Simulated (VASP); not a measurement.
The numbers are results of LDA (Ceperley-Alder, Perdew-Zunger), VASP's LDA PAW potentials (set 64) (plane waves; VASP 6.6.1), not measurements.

A VASP calculation is set up with these files.

File KPOINTS:
```
Automatic mesh
0
gamma
 8 8 6
0 0 0
```

### INCAR
```
ALGO = Normal
EDIFF = 1E-6
EDIFFG = -0.01
ENCUT = 500
IBRION = 2
ISIF = 3
ISMEAR = 1
LASPH = .TRUE.
LATTICE_CONSTRAINTS = .FALSE. .FALSE. .TRUE.
LCHARG = .FALSE.
LMAXMIX = 4
LREAL = .FALSE.
LWAVE = .FALSE.
NELM = 100
NSW = 30
PREC = Accurate
SIGMA = 0.1
SYSTEM = Ge
```

POSCAR:
```
Ge
1
    4.0975898079     0.0000000000     0.0000000000
    0.0000000000     4.0975898079     0.0000000000
    0.0000000000     0.0000000000     5.4910721423
Ge
4
Direct
  0.0000000000   0.0000000000   0.0000000000
  0.5000000000   0.0000000000   0.2500000000
  0.5000000000   0.5000000000   0.5000000000
  0.0000000000   0.5000000000   0.7500000000
```

POTCAR, in this order: Ge_d (LDA.64 set). Program: vasp_std.

What VASP printed:

**OUTCAR**
```
 ion  position               nearest neighbor table
   1  0.000  0.000  0.000-   2 2.47   4 2.47   4 2.47   2 2.47
   2  0.500  0.000  0.250-   1 2.47   3 2.47   3 2.47   1 2.47
   3  0.500  0.500  0.500-   2 2.47   4 2.47   2 2.47   4 2.47
   4  0.000  0.500  0.750-   1 2.47   3 2.47   1 2.47   3 2.47
  LATTYP: Found a simple tetragonal cell.
 ALAT       =     4.0975898079
 C/A-ratio  =     1.3400736530
 Subroutine PRICEL returns following result:
  LATTYP: Found a body centered tetragonal cell.
 ALAT       =     4.0975898079
 C/A-ratio  =     1.3400736530
 Subroutine GETGRP returns: Found 16 space group operations
The static configuration has the point symmetry D_2d.
 The point group associated with its full space group is D_4h.
The dynamic configuration has the point symmetry D_2d.
 Subroutine INISYM returns: Found 16 space group operations
 Subroutine IBZKPT returns following result:
 Found     60 irreducible k-points:

 Following reciprocal coordinates:
            Coordinates               Weight
  0.000000  0.000000  0.000000      1.000000
  0.125000  0.000000  0.000000      4.000000
  0.250000  0.000000  0.000000      4.000000
  0.375000  0.000000  0.000000      4.000000
  0.500000  0.000000  0.000000      2.000000
  0.125000  0.125000  0.000000      4.000000
  0.250000  0.125000  0.000000      8.000000
  0.375000  0.125000  0.000000      8.000000
  0.500000  0.125000  0.000000      4.000000
  0.250000  0.250000  0.000000      4.000000
  0.375000  0.250000  0.000000      8.000000
  0.500000  0.250000  0.000000      4.000000
  0.375000  0.375000  0.000000      4.000000
  0.500000  0.375000  0.000000      4.000000
  0.500000  0.500000  0.000000      1.000000
  0.000000  0.000000  0.166667      2.000000
  0.125000  0.000000  0.166667      8.000000
  0.250000  0.000000  0.166667      8.000000
  0.375000  0.000000  0.166667      8.000000
  0.500000  0.000000  0.166667      4.000000
  0.125000  0.125000  0.166667      8.000000
  0.250000  0.125000  0.166667     16.000000
  0.375000  0.125000  0.166667     16.000000
  0.500000  0.125000  0.166667      8.000000
  0.250000  0.250000  0.166667      8.000000
  0.375000  0.250000  0.166667     16.000000
  0.500000  0.250000  0.166667      8.000000
  0.375000  0.375000  0.166667      8.000000
  0.500000  0.375000  0.166667      8.000000
  0.500000  0.500000  0.166667      2.000000
  0.000000  0.000000  0.333333      2.000000
  0.125000  0.000000  0.333333      8.000000
  0.250000  0.000000  0.333333      8.000000
  0.375000  0.000000  0.333333      8.000000
  0.500000  0.000000  0.333333      4.000000
  0.125000  0.125000  0.333333      8.000000
  0.250000  0.125000  0.333333     16.000000
  0.375000  0.125000  0.333333     16.000000
  0.500000  0.125000  0.333333      8.000000
  0.250000  0.250000  0.333333      8.000000
   k-points           NKPTS =     60   k-points in BZ     NKDIM =     60   number of bands    NBANDS=     33
   number of dos      NEDOS =    301   number of ions     NIONS =      4
   total plane-waves  NPLWV =  36000
   dimension x,y,z NGX =    30 NGY =   30 NGZ =   40
   dimension x,y,z NGXF=    60 NGYF=   60 NGZF=   80
   ions per type =               4
   PREC   = accura    normal or accurate (medium, high low for compatibility)
   ISTART =      0    job   : 0-new  1-cont  2-samecut
   ICHARG =      2    charge: 1-file 2-atom 10-const
   ISPIN  =      1    spin polarized calculation?
   LNONCOLLINEAR =      F non collinear calculations
   LSORBIT =      F    spin-orbit coupling
   INIWAV =      1    electr: 0-lowe 1-rand  2-diag
...
```

File OSZICAR:
```
       N       E                     dE             d eps       ncg     rms          rms(c)
DAV:   1     0.488509331381E+03    0.48851E+03   -0.28680E+04  4417   0.450E+03
DAV:   2     0.619214097279E+02   -0.42659E+03   -0.41991E+03  3960   0.827E+02
DAV:   3    -0.168989246774E+02   -0.78820E+02   -0.78098E+02  4464   0.214E+02
DAV:   4    -0.209632804170E+02   -0.40644E+01   -0.40552E+01  4513   0.574E+01
DAV:   5    -0.210479346057E+02   -0.84654E-01   -0.84704E-01  4578   0.920E+00    0.454E+00
DAV:   6    -0.208302287166E+02    0.21771E+00   -0.11010E-01  4538   0.245E+00    0.260E+00
DAV:   7    -0.207171868888E+02    0.11304E+00   -0.18614E-01  4267   0.249E+00    0.185E-01
DAV:   8    -0.207186881083E+02   -0.15012E-02   -0.12797E-02  4664   0.113E+00    0.890E-02
DAV:   9    -0.207188291119E+02   -0.14100E-03   -0.24469E-04  5138   0.109E-01    0.212E-02
DAV:  10    -0.207188217534E+02    0.73585E-05   -0.25910E-05  5202   0.752E-02    0.118E-02
DAV:  11    -0.207188218226E+02   -0.69131E-07   -0.19772E-06  3418   0.156E-02
   1 F= -.20718822E+02 E0= -.20718907E+02  d E =-.207188E+02
```

File OUTCAR:
```
------------------------ aborting loop because EDIFF is reached ----------------------------------------
  FORCE on cell =-STRESS in cart. coord.  units (eV):
  Direction    XX          YY          ZZ          XY          YZ          ZX
  --------------------------------------------------------------------------------------
  Total       -1.9952659     -1.9952659     -0.0308125      0.0000000     -0.0000000     -0.0000000
  in kB      -34.6734656    -34.6734656     -0.5354554      0.0000000     -0.0000000     -0.0000000
  external PRESSURE =     -23.2941289 kB  Pullay stress =       0.0000000 kB
  volume of cell :       92.20
      direct lattice vectors                 reciprocal lattice vectors
     4.097589808  0.000000000  0.000000000     0.244045902  0.000000000  0.000000000
     0.000000000  4.097589808  0.000000000     0.000000000  0.244045902  0.000000000
     0.000000000  0.000000000  5.491072142     0.000000000  0.000000000  0.182113797
 POSITION                                       TOTAL-FORCE (eV/Angst)
 -----------------------------------------------------------------------------------
      0.00000      0.00000      0.00000         0.000000     -0.000000      0.000000
      2.04879      0.00000      1.37277        -0.000000      0.000000     -0.000000
      2.04879      2.04879      2.74554         0.000000     -0.000000      0.000000
      0.00000      2.04879      4.11830         0.000000      0.000000     -0.000000
 -----------------------------------------------------------------------------------
    total drift:                                0.000000      0.000000     -0.000000
  FREE ENERGIE OF THE ION-ELECTRON SYSTEM (eV)
  ---------------------------------------------------
  free  energy   TOTEN  =       -20.7188218226 eV

  energy  without entropy=      -20.7190781006  energy(sigma->0) =      -20.71890725

 reached required accuracy - stopping structural energy minimisation
```
(Selected blocks of OUTCAR.)

OUTCAR:
```
 val. band max:        4.4232224122   @ k =   0.0000   0.0000   0.0000

 cond. band min:       4.5154438660   @ k =   0.5000   0.0000   0.5000


 Fermi energy:         4.4485318457

 k-point     1 :       0.0000    0.0000    0.0000
  band No.  band energies     occupation
      1     -20.3875      2.00000
      2     -20.3875      2.00000
      3     -20.3725      2.00000
      4     -20.3600      2.00000
      5     -20.3600      2.00000
      6     -20.3309      2.00000
      7     -20.3269      2.00000
      8     -20.3033      2.00000
      9     -20.3033      2.00000
     10     -20.2172      2.00000
     11     -20.2172      2.00000
     12     -20.1795      2.00000
     13     -20.1795      2.00000
     14     -20.1369      2.00000
     15     -20.1369      2.00000
     16     -20.1264      2.00000
     17     -20.1143      2.00000
     18     -20.1101      2.00000
     19     -20.0895      2.00000
     20     -20.0895      2.00000
     21      -8.1128      2.00000
     22      -4.1374      2.00000
     23      -4.1374      2.00000
     24       1.3023      2.00000
     25       1.3023      2.00000
     26       4.2216      2.00610
     27       4.4232      1.41354
     28       4.4232      1.41354
     29       4.8082     -0.00000
     30       4.9704     -0.00000
     31       4.9704     -0.00000
     32       6.9083      0.00000
     33       7.1721      0.00000

 k-point     2 :       0.1250    0.0000    0.0000
  band No.  band energies     occupation
      1     -20.3973      2.00000
      2     -20.3880      2.00000
      3     -20.3755      2.00000
      4     -20.3674      2.00000
      5     -20.3622      2.00000
      6     -20.3204      2.00000
      7     -20.3194      2.00000
      8     -20.3027      2.00000
      9     -20.2837      2.00000
     10     -20.2202      2.00000
     11     -20.2156      2.00000
     12     -20.1976      2.00000
     13     -20.1798      2.00000
     14     -20.1481      2.00000
     15     -20.1448      2.00000
...
```

The compound is Ge in the diamond structure. This cell is a film held at an in-plane strain of +3 % and +3 %. The printed band edges are only the extremes on the 8 × 8 × 6 mesh, without spin–orbit coupling and with a smearing of 0.1 eV, so they don't show that the film has a gap. LDA also makes germanium's gap too small.
